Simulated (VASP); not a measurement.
Computed with PBE GGA, VASP's PBE PAW potentials (set 64) (plane waves; VASP).

VASP ran on this input.

File KPOINTS:
```
K-points
0
Gamma
 5 5 5
0 0 0
```

INCAR:
```
# general
SYSTEM  =  Al2O3
PREC    =  Accurate
ENCUT   =  520   # plane-wave cut-off (eV)
LREAL   =  F
LASPH   =  T   # aspherical one-centre terms

# electronic loop
EDIFF   =  1E-6
NELM    =  100   # most electronic steps
ALGO    =  Normal   # blocked Davidson

# smearing
ISMEAR  =  0   # Gaussian
SIGMA   =  0.05   # width (eV)

# functional
GGA     =  PE   # PBE

# ions
IBRION  =  2
NSW     =  60   # most ionic steps
ISIF    =  3   # ions, shape and volume
EDIFFG  =  -0.02

# output
LWAVE   =  F
LCHARG  =  F
```

**POSCAR**
```
Al2O3
1
    4.5865810699    -2.4043057884    -0.0008290073
    4.5865810699     2.4043057884    -0.0008290073
    3.3269511263    -0.0000000000     3.9684767901
Al O
4 6
Direct
  0.8520498490   0.8520498490   0.8520498490
  0.3520498490   0.3520498490   0.3520498490
  0.1479501510   0.1479501510   0.1479501510
  0.6479501510   0.6479501510   0.6479501510
  0.4436994440   0.0563005560   0.7500000000
  0.0563005560   0.7500000000   0.4436994440
  0.5563005560   0.9436994440   0.2500000000
  0.2500000000   0.5563005560   0.9436994440
  0.9436994440   0.2500000000   0.5563005560
  0.7500000000   0.4436994440   0.0563005560
```

POTCAR, in this order: Al O (PBE.64 set). Program: vasp_std.

### Question
What does the run give for the energy per atom (σ→0), volume per atom, band gap (on the k-mesh)?

### Answer

* **energy per atom (σ→0)**: -7.481 eV/atom
* **band gap (on the k-mesh)**: 5.86 eV
* **volume per atom**: 8.75 Å³/atom

File OSZICAR:
```
...
DAV:  13    -0.748120539601E+02    0.24131E-06   -0.36516E-06  1326   0.113E-02
   1 F= -.74812054E+02 E0= -.74812054E+02  d E =-.748121E+02
       N       E                     dE             d eps       ncg     rms          rms(c)
DAV:   1    -0.748122456430E+02   -0.19144E-03   -0.15961E-02  1242   0.901E-01    0.635E-02
DAV:   2    -0.748122022461E+02    0.43397E-04   -0.14485E-04  1362   0.821E-02    0.359E-02
DAV:   3    -0.748121785309E+02    0.23715E-04   -0.27848E-05  1368   0.396E-02    0.504E-03
DAV:   4    -0.748121783547E+02    0.17622E-06   -0.32309E-06  1170   0.120E-02
   2 F= -.74812178E+02 E0= -.74812178E+02  d E =-.124395E-03
```

The compound is Al2O3 in the corundum structure. This run relaxes it. Symmetry was kept, so distortions that lower it aren't found. The start is the result of an earlier pass.
